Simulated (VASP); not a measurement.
Method: revPBE GGA, VASP's PBE PAW potentials (set 64) (plane waves; VASP 6.6.1).

Input for VASP

### INCAR
```
ALGO  =  Normal   # blocked Davidson
SYSTEM  =  TlCl
ISMEAR  =  0   # Gaussian
LMAXMIX  =  4   # l cut-off of mixed one-centre charges
LWAVE  =  .False.
LREAL  =  .False.   # projection in real space or not
GGA  =  RE   # revPBE
ENCUT  =  520
LASPH  =  .True.   # aspherical one-centre terms
SIGMA  =  0.05   # width (eV)
ISIF  =  2
NELM  =  100   # most electronic steps
EDIFF  =  1E-7
PREC  =  Accurate
LCHARG  =  .False.
```

**POSCAR**
```
TlCl
1
    3.9179831364     0.0000000000     0.0000000000
    0.0000000000     3.9179831364     0.0000000000
    0.0000000000     0.0000000000     3.9179831364
Tl Cl
1 1
Direct
  0.0000000000   0.0000000000   0.0000000000
  0.5000000000   0.5000000000   0.5000000000
```

File KPOINTS:
```
Automatic
0
G
  7 7 7
```

POTCAR, in this order: Tl_d Cl (PBE.64 set). Program: vasp_std.

Output of the run:

OSZICAR:
```
       N       E                     dE             d eps       ncg     rms          rms(c)
DAV:   1     0.102353952251E+03    0.10235E+03   -0.10109E+04   568   0.125E+03
DAV:   2    -0.164349210258E+01   -0.10400E+03   -0.10065E+03   710   0.253E+02
DAV:   3    -0.596429501920E+01   -0.43208E+01   -0.43137E+01   608   0.475E+01
DAV:   4    -0.599780917291E+01   -0.33514E-01   -0.33512E-01   686   0.499E+00
DAV:   5    -0.599827910290E+01   -0.46993E-03   -0.46993E-03   656   0.567E-01    0.307E+00
DAV:   6    -0.555046657212E+01    0.44781E+00   -0.86193E-01   656   0.526E+00    0.215E+00
DAV:   7    -0.551736809500E+01    0.33098E-01   -0.20419E-01   584   0.229E+00    0.133E+00
DAV:   8    -0.551993836564E+01   -0.25703E-02   -0.31801E-02   620   0.137E+00    0.225E-01
DAV:   9    -0.551953105755E+01    0.40731E-03   -0.29747E-03   680   0.303E-01    0.134E-01
DAV:  10    -0.552002420250E+01   -0.49314E-03   -0.11912E-03   590   0.207E-01    0.455E-02
DAV:  11    -0.552002248157E+01    0.17209E-05   -0.46627E-05   680   0.538E-02    0.121E-02
DAV:  12    -0.552002417514E+01   -0.16936E-05   -0.69509E-06   648   0.200E-02    0.342E-03
DAV:  13    -0.552002478850E+01   -0.61336E-06   -0.22071E-06   590   0.879E-03    0.258E-03
DAV:  14    -0.552002461595E+01    0.17255E-06   -0.38384E-07   640   0.403E-03    0.384E-04
DAV:  15    -0.552002462080E+01   -0.48533E-08   -0.33893E-08   328   0.130E-03
   1 F= -.55200246E+01 E0= -.55200246E+01  d E =-.678744E-16
```

**OUTCAR**
```
------------------------ aborting loop because EDIFF is reached ----------------------------------------
  FORCE on cell =-STRESS in cart. coord.  units (eV):
  Direction    XX          YY          ZZ          XY          YZ          ZX
  --------------------------------------------------------------------------------------
  Total        0.4339760      0.4339760      0.4339760      0.0000000      0.0000000      0.0000000
  in kB       11.5608190     11.5608190     11.5608190      0.0000000      0.0000000      0.0000000
  external PRESSURE =      11.5608190 kB  Pullay stress =       0.0000000 kB
  volume of cell :       60.14
      direct lattice vectors                 reciprocal lattice vectors
     3.917983136  0.000000000  0.000000000     0.255233360  0.000000000  0.000000000
     0.000000000  3.917983136  0.000000000     0.000000000  0.255233360  0.000000000
     0.000000000  0.000000000  3.917983136     0.000000000  0.000000000  0.255233360
  FREE ENERGIE OF THE ION-ELECTRON SYSTEM (eV)
  ---------------------------------------------------
  free  energy   TOTEN  =        -5.5200246208 eV

  energy  without entropy=       -5.5200246208  energy(sigma->0) =       -5.52002462
```
(Selected blocks of OUTCAR.)

### OUTCAR
```
 val. band max:        1.9850652003   @ k =   0.4286   0.0000   0.0000

 cond. band min:       4.7190769926   @ k =   0.4286   0.0000   0.0000


 Fermi energy:         2.2571626302

 k-point     1 :       0.0000    0.0000    0.0000
  band No.  band energies     occupation
      1     -11.2736      2.00000
      2      -7.7410      2.00000
      3      -7.7410      2.00000
      4      -7.5396      2.00000
      5      -7.5396      2.00000
      6      -7.5396      2.00000
      7      -2.2357      2.00000
      8       0.8903      2.00000
      9       0.8903      2.00000
     10       0.8903      2.00000
     11       9.7636      0.00000
     12       9.7636      0.00000
     13       9.7636      0.00000
     14      10.2411      0.00000

 k-point     2 :       0.1429    0.0000    0.0000
  band No.  band energies     occupation
      1     -11.2378      2.00000
      2      -7.7390      2.00000
      3      -7.7136      2.00000
      4      -7.5514      2.00000
      5      -7.5514      2.00000
      6      -7.5385      2.00000
      7      -2.3658      2.00000
      8       0.9554      2.00000
      9       0.9554      2.00000
     10       1.0166      2.00000
     11       8.1134      0.00000
     12       9.5731      0.00000
     13       9.5731      0.00000
     14      10.3698      0.00000

 k-point     3 :       0.2857    0.0000    0.0000
  band No.  band energies     occupation
      1     -11.1545      2.00000
      2      -7.7345      2.00000
      3      -7.6534      2.00000
      4      -7.5777      2.00000
      5      -7.5777      2.00000
      6      -7.5361      2.00000
      7      -2.6512      2.00000
      8       1.1076      2.00000
      9       1.1076      2.00000
     10       1.4169      2.00000
     11       6.1597      0.00000
     12       9.1383      0.00000
     13       9.1383      0.00000
     14      10.7312      0.00000

 k-point     4 :       0.4286    0.0000    0.0000
  band No.  band energies     occupation
...
```

Unless said otherwise, spin-orbit coupling is left out, though it shifts the bands of the heavy elements here.

The compound is TlCl in the CsCl type structure. This cell is one point of a volume scan, at 0.94 of the reference volume.
